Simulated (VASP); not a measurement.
Band gaps of MnS (rock salt, AFM-II order) from VASP (PAW), without and with spin-orbit coupling. Semilocal levels are at their own relaxed cell, hybrids and mBJ at PBE's; 0.00 means no gap at that level.

The cell of the PBEsol run:

```yaml
crystal:
  lattice:
    - [5.01174, 2.49482, 2.49482]
    - [2.49482, 5.01174, 2.49482]
    - [2.49482, 2.49482, 5.01174]
  atoms:
    - { symbol: Mn, position: [0.00000, 0.00000, 0.00000], spin: 4.0 }
    - { symbol: Mn, position: [0.50000, 0.50000, 0.50000], spin: -4.0 }
    - { symbol: S, position: [0.25000, 0.25000, 0.25000] }
    - { symbol: S, position: [0.75000, 0.75000, 0.75000] }
```

| level | gap without SOC (eV) | gap with SOC (eV) | shift (eV) |
|---|---|---|---|
| PBEsol | 0.30 | … | … |

**Question.** What belongs in the gaps?

**Answer.** 
- PBEsol, gap with SOC (eV): 0.30
- PBEsol, shift (eV): slightly negative (the gap goes from 0.303 without SOC to 0.296 with it)

Only levels that ran to the end are used. Left out are those held back, those with too coarse a band path, GW runs whose mesh misses a band edge, hybrids' fits of cells that aren't cubic and levels without matching references; a question may draw on a part of the rest.

The compound is MnS in the rock salt, AFM-II order structure. It was relaxed first, which changed the volume by -11 %. Symmetry was kept, so distortions that lower it aren't found.
